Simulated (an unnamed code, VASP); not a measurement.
# Cross-check of Ni8Se (Ni(100)-(2x1)-Se, hollow site) between VASP and the unnamed code, part 2 of 2

Aim: how closely do two programs agree when they are given the same cell, functional and k mesh? The cell is taken from a series of runs on this material, whose earlier steps may have relaxed, scaled, displaced or heated it; both programs get it as it stands.

VASP 6.6.1 and the unnamed code.

So far: Starting point; the unnamed code: single point, PBE with D3(BJ).

## 3. VASP: single point, PBE with D3(BJ)

Level of this step: PBE with D3(BJ), spin-polarised from a ferromagnetic start; plane waves and PAW (Ni, Se) (VASP).

The same cell, functional, mesh and smearing now go to VASP, with its own data sets.

Lines of VASP's logs that name or quote its potential files are left out.

INCAR

```
SYSTEM = Ni8Se
PREC = Accurate
ENCUT = 520
EDIFF = 1E-06
NELM = 200
ISMEAR = -1
SIGMA = 0.05
LREAL = .FALSE.
ALGO = Normal
GGA = PE
IVDW = 12
NBANDS = 60
ISPIN = 2
MAGMOM = 0.78 0.76 0.7 0.7 0.73 0.59 0.38 0.38 0.02
LASPH = .TRUE.
LMAXMIX = 4
LORBIT = 11
LWAVE = .FALSE.
LCHARG = .FALSE.
ISIF = 2
LDIPOL = .TRUE.
IDIPOL = 3
DIPOL = 0.5 0.5 0.482
LVHAR = .TRUE.
GGA_COMPAT = .FALSE.
NELMDL = -8
KPAR = 2
```

POSCAR

```
Ni8Se
1.0
    4.9780317396      0.0000000000      0.0000000000
    0.0000000000      2.4890158698      0.0000000000
    0.0000000000      0.0000000000     24.0390179078
Ni Se
8 1
Direct
    0.2500000000      0.5000000000      0.3535918161
    0.7500000000      0.5000000000      0.3535918161
    0.0000000000      0.0000000000      0.4268061216
    0.5000000000      0.0000000000      0.4268061216
    0.2500000000      0.5000000000      0.4980824861
    0.7500000000      0.5000000000      0.4993211649
    0.9932411255      0.0000000000      0.5713565569
    0.5067588745      0.0000000000      0.5713565569
    0.2500000000      0.5000000000      0.6379966402
```

KPOINTS

```
Automatic mesh
0
Gamma
12 24 1
0 0 0
```

Potentials, in the order of the species: Ni and Se (PBE family, release 64).

Launch:

```bash
mpirun -np 2 vasp_std
```

Numbers of over 12 decimals in the logs are rounded to 6 here.

What it wrote:

```text
[banner, memory and clock lines left out]
running    2 mpi-ranks, on    1 nodes
 distrk:  each k-point on    1 cores,    2 groups
 distr:  one band on    1 cores,    1 groups

 POSCAR found type information on POSCAR NiSe
 POSCAR found :  2 types and       9 ions
 LDA part: xc-table for (Slater+PW92), standard interpolation
 POSCAR, INCAR and KPOINTS ok, starting setup
 FFT: planning ... GRIDC
 FFT: planning ... GRID_SOFT
 FFT: planning ... GRID
 WAVECAR not read
 entering main loop
       N       E                     dE             d eps       ncg     rms          rms(c)
DAV:   1     0.646272269884E+03    0.64627E+03   -0.36977E+04 21840   0.147E+03
DAV:   2     0.903566123098E+01   -0.63724E+03   -0.60440E+03 21996   0.334E+02
DAV:   3    -0.502272441027E+02   -0.59263E+02   -0.55792E+02 24368   0.136E+02
DAV:   4    -0.524973683770E+02   -0.22701E+01   -0.22337E+01 24960   0.255E+01
DAV:   5    -0.525484649797E+02   -0.51097E-01   -0.51004E-01 26452   0.301E+00
DAV:   6    -0.525504216563E+02   -0.19567E-02   -0.19561E-02 29092   0.519E-01
DAV:   7    -0.525504830651E+02   -0.61409E-04   -0.61408E-04 29192   0.859E-02
DAV:   8    -0.525504854059E+02   -0.23408E-05   -0.23409E-05 25244   0.137E-02    0.270E+01
DAV:   9    -0.546082223856E+02   -0.20577E+01   -0.81668E+01 24720   0.114E+02    0.369E+01
DAV:  10    -0.642415063623E+02   -0.96333E+01   -0.62425E+01 25660   0.153E+02    0.498E+01
DAV:  11    -0.665794419777E+02   -0.23379E+01   -0.66451E+01 29312   0.109E+02    0.541E+01
DAV:  12    -0.539478421299E+02    0.12632E+02   -0.49645E+01 28956   0.659E+01    0.407E+01
DAV:  13    -0.463744002623E+02    0.75734E+01   -0.24236E+01 27128   0.479E+01    0.195E+01
DAV:  14    -0.500285675513E+02   -0.36542E+01   -0.45807E+01 24888   0.804E+01    0.325E+01
[...]
DAV:  46    -0.452032990141E+02   -0.74918E-05   -0.18611E-07 14984   0.316E-03    0.739E-04
DAV:  47    -0.452033096868E+02   -0.10673E-04   -0.14645E-07 15032   0.160E-03    0.558E-04
DAV:  48    -0.452033145082E+02   -0.48214E-05   -0.37145E-08 14796   0.812E-04    0.516E-04
DAV:  49    -0.452033187205E+02   -0.42124E-05   -0.30662E-08 14540   0.722E-04    0.440E-04
DAV:  50    -0.452033224354E+02   -0.37149E-05   -0.25552E-08 14640   0.581E-04    0.348E-04
DAV:  51    -0.452033245634E+02   -0.21280E-05   -0.99259E-09 14372   0.431E-04    0.379E-04
DAV:  52    -0.452033263174E+02   -0.17540E-05   -0.10378E-08 14208   0.432E-04    0.177E-04
DAV:  53    -0.452033270911E+02   -0.77373E-06   -0.29947E-09 14516   0.201E-04
   1 F= -.48351379E+02 E0= -.48295202E+02  d E =-.112355E+00  mag=     4.6662
```

From OUTCAR (step 3):

```text
ion  position               nearest neighbor table
   1  0.250  0.500  0.354-   2 2.49   2 2.49   4 2.49   3 2.49   4 2.49   3 2.49
   2  0.750  0.500  0.354-   1 2.49   1 2.49   4 2.49   3 2.49   4 2.49   3 2.49
   3  0.000  0.000  0.427-   5 2.46   5 2.46   6 2.48   6 2.48   4 2.49   4 2.49   2 2.49   2 2.49
                             1 2.49   1 2.49
   4  0.500  0.000  0.427-   5 2.46   5 2.46   6 2.48   6 2.48   3 2.49   3 2.49   2 2.49   2 2.49
                             1 2.49   1 2.49
   5  0.250  0.500  0.498-   3 2.46   4 2.46   3 2.46   4 2.46   6 2.49   6 2.49   8 2.51   7 2.51
                             8 2.51   7 2.51
   6  0.750  0.500  0.499-   7 2.45   8 2.45   7 2.45   8 2.45   3 2.48   4 2.48   3 2.48   4 2.48
                             5 2.49   5 2.49
   7  0.993  0.000  0.571-   9 2.40   9 2.40   8 2.42   6 2.45   6 2.45   5 2.51   5 2.51   8 2.56

  LATTYP: Found a simple orthorhombic cell.
 ALAT       =     2.4890158698
 B/A-ratio  =     2.0000000000
 C/A-ratio  =     9.6580412361

 Subroutine GETGRP returns: Found  4 space group operations
 (whereof  2 operations were pure point group operations)

The static configuration has the point symmetry C_1h.
 The point group associated with its full space group is C_2v.

 Found     91 irreducible k-points:

   k-points           NKPTS =     91   k-points in BZ     NKDIM =     91   number of bands    NBANDS=     60

   dimension x,y,z NGX =    40 NGY =   20 NGZ =  180
   dimension x,y,z NGXF=    80 NGYF=   40 NGZF=  360

   ENCUT  =  520.0 eV  38.22 Ry    6.18 a.u.   9.26  4.63 44.70*2*pi/ulx,y,z

   NELECT =      86.0000    total number of electrons

 k-points in reciprocal lattice and weights: Automatic mesh
   0.00000000  0.00000000  0.00000000       0.003
   0.08333333  0.00000000  0.00000000       0.007
   0.16666667  0.00000000  0.00000000       0.007
   0.25000000  0.00000000  0.00000000       0.007
   0.33333333  0.00000000  0.00000000       0.007
   0.41666667  0.00000000  0.00000000       0.007
   0.50000000  0.00000000  0.00000000       0.003
   0.00000000  0.04166667  0.00000000       0.007
   0.08333333  0.04166667  0.00000000       0.014
[...]
0.41666667  0.50000000  0.00000000       0.007
   0.50000000  0.50000000  0.00000000       0.003

 dipolmoment           0.000000      0.000000     -0.042749 electrons x Angstroem

 average (electrostatic) potential at core
       1 -90.8116       2 -90.7993       3 -91.1718       4 -91.1718       5 -91.1316
       6 -91.1374       7 -91.0450       8 -91.0450       9 -59.3074

 E-fermi :   0.2366

 spin component 1
 k-point     1 :       0.0000    0.0000    0.0000
  band No.  band energies     occupation
    ...
     42      -0.3927      1.00000
     43      -0.3684      0.99999
     44      -0.3420      0.99999
     45      -0.2785      0.99997
     46      -0.2640      0.99996
     47       0.4446      0.01538
     48       0.8470      0.00000
     49       1.0799      0.00000
     50       1.2468      0.00000
     51       1.7753      0.00000
    ...

 k-point     2 :       0.0833    0.0000    0.0000
  band No.  band energies     occupation
    ...
     42      -0.4022      1.00000
     43      -0.3800      1.00000
     44      -0.3295      0.99999
     45      -0.2668      0.99996
     46      -0.2476      0.99994
     47       0.2486      0.44040
     48       0.5639      0.00143
     49       1.0211      0.00000
     50       1.7667      0.00000
     51       2.0096      0.00000
    ...

 k-point     3 :       0.1667    0.0000    0.0000
  band No.  band energies     occupation
    ...
     44      -0.3582      0.99999
     45      -0.3453      0.99999
     46      -0.2623      0.99995
     47       0.0910      0.94840
     48       0.1591      0.82477
     49       1.2877      0.00000
     50       2.1124      0.00000
     51       2.6868      0.00000
     52       3.7576      0.00000
     53       4.9173      0.00000
    ...

 k-point     4 :       0.2500    0.0000    0.0000
  band No.  band energies     occupation
    ...
     43      -0.4501      1.00000
     44      -0.3865      1.00000
     45      -0.3512      0.99999
     46      -0.2574      0.99995
     47      -0.2368      0.99992
     48       0.2755      0.31481
     49       1.5028      0.00000
     50       2.3851      0.00000
     51       3.3918      0.00000
     52       4.0253      0.00000
    ...

 k-point     5 :       0.3333    0.0000    0.0000
  band No.  band energies     occupation
    ...
     43      -0.4223      1.00000
     44      -0.3989      1.00000
     45      -0.3892      1.00000
     46      -0.3466      0.99999
     47      -0.2634      0.99995
     48       0.4458      0.01501
     49       1.5498      0.00000
     50       2.7004      0.00000
     51       3.9615      0.00000
     52       4.2489      0.00000
    ...

 k-point     6 :       0.4167    0.0000    0.0000
  band No.  band energies     occupation
    ...
     43      -0.3935      1.00000
     44      -0.3885      1.00000
     45      -0.3645      0.99999
     46      -0.3433      0.99999
     47      -0.2816      0.99997
     48       0.5974      0.00073
     49       1.4884      0.00000
     50       3.0497      0.00000
     51       3.9583      0.00000
     52       4.7101      0.00000
    ...

 Edisp (eV)   -3.14805

  Total      -4.20888     1.19487    -1.59541     0.00000     0.00000     0.00000
  in kB     -22.63991     6.42730    -8.58186     0.00000     0.00000     0.00000
  external pressure =       -8.26 kB  Pullay stress =        0.00 kB

  energy-cutoff  :      520.00
  volume of cell :      297.85
      direct lattice vectors                 reciprocal lattice vectors
     4.978031740  0.000000000  0.000000000     0.200882608  0.000000000  0.000000000
     0.000000000  2.489015870  0.000000000     0.000000000  0.401765217  0.000000000
     0.000000000  0.000000000 24.039017908     0.000000000  0.000000000  0.041599037

 POSITION                                       TOTAL-FORCE (eV/Angst)
 -----------------------------------------------------------------------------------
      1.24451      1.24451      8.50000         0.000000      0.000000      0.407273
      3.73352      1.24451      8.50000         0.000000      0.000000      0.428653
      0.00000      0.00000     10.26000        -0.013218      0.000000     -0.390998
      2.48902      0.00000     10.26000         0.013218      0.000000     -0.390998
      1.24451      1.24451     11.97341         0.000000      0.000000     -0.039475
      3.73352      1.24451     12.00319         0.000000      0.000000     -0.024473
      4.94439      0.00000     13.73485        -0.017875      0.000000      0.014918
      2.52266      0.00000     13.73485         0.017875      0.000000      0.014918
      1.24451      1.24451     15.33681         0.000000      0.000000     -0.019818
 -----------------------------------------------------------------------------------
    total drift:                               -0.000000      0.000000     -0.001907

  FREE ENERGIE OF THE ION-ELECTRON SYSTEM (eV)
  ---------------------------------------------------
  free  energy   TOTEN  =       -48.3513790786 eV

  energy  without entropy=      -48.2390244906  energy(sigma->0) =      -48.29520178

 vacuum level on the upper side and lower side of the slab         4.500         5.124

 total charge
# of ion       s       p       d       tot
------------------------------------------
    1        0.470   0.335   8.316   9.121
    2        0.468   0.334   8.320   9.123
    3        0.497   0.502   8.314   9.312
    4        0.497   0.502   8.314   9.312
    5        0.496   0.497   8.323   9.316
    6        0.507   0.517   8.323   9.346
    7        0.470   0.486   8.399   9.355
    8        0.470   0.486   8.399   9.355
    9        1.493   2.254   0.113   3.859
--------------------------------------------------
tot          5.366   5.911  66.821  78.098

 magnetization (x)
# of ion       s       p       d       tot
------------------------------------------
    1       -0.002  -0.019   0.765   0.744
    2       -0.003  -0.018   0.749   0.728
    3       -0.007  -0.024   0.688   0.658
    4       -0.007  -0.024   0.688   0.658
    5       -0.006  -0.021   0.715   0.688
    6       -0.004  -0.020   0.579   0.555
    7       -0.005  -0.011   0.366   0.350
    8       -0.005  -0.011   0.366   0.350
    9        0.002   0.025  -0.001   0.026
--------------------------------------------------
tot         -0.037  -0.123   4.916   4.756

[... 6 further parts left out ...]
```

The magnetic state follows from one typed start and may not be the lowest.

## 4. Differences

Known differences besides the potentials themselves: VASP starts from the moments at which the unnamed code ended; the data sets hold 160 valence electrons in the unnamed code (on its default PAW (the set named soft_2) files) and 86 in VASP; the cutoff is 420 eV in the unnamed code and 520 eV in VASP; site moments are counted in spheres of each program's own size. Total energies have different zeros and are not compared.

Both answers:

```csv
quantity,unnamed code,VASP,difference
total moment (μB),4.77,4.67,+0.11
moment on Ni1 (μB),0.78,0.74,+0.03
moment on Ni2 (μB),0.76,0.73,+0.03
moment on Ni5 (μB),0.73,0.69,+0.04
moment on Ni3 (μB),0.70,0.66,+0.04
moment on Ni4 (μB),0.70,0.66,+0.04
moment on Ni6 (μB),0.59,0.56,+0.04
moment on Ni7 (μB),0.38,0.35,+0.03
moment on Ni8 (μB),0.38,0.35,+0.03
"work function, lower of the two faces (eV)",4.25,4.26,-0.01
"work function, higher of the two faces (eV)",4.91,4.89,+0.02
```

Where the cell holds vacuum, a pressure given here is an average over it and none of the material.

## 5. What came out

```
difference in work function, higher of the two faces (single point, PBE with D3(BJ)) : 0.019 eV
```

What this shows: The difference in work function, higher of the two faces is 0.019 eV (single point, PBE with D3(BJ)). The data sets hold unlike numbers of valence electrons (160 in the unnamed code and 86 in VASP), so part of the differences may come from the potentials. How closely two codes agree says nothing of how well the functional describes the real material.

[Lines on the potential files, build, host, timing and source positions are cut from VASP's logs without a mark.]

[Logs are printed without paths, hosts, clocks, repeated set-up lines and the standing remarks that a program may print on its own settings, such as how far it seeks lower states.]

[Hosts, paths, dates, database ids (printed as entryN), source tags and the programs' standing remarks are cut or masked in the printed files.]

[VASP runs that did not converge can be left out without a line of their own.]
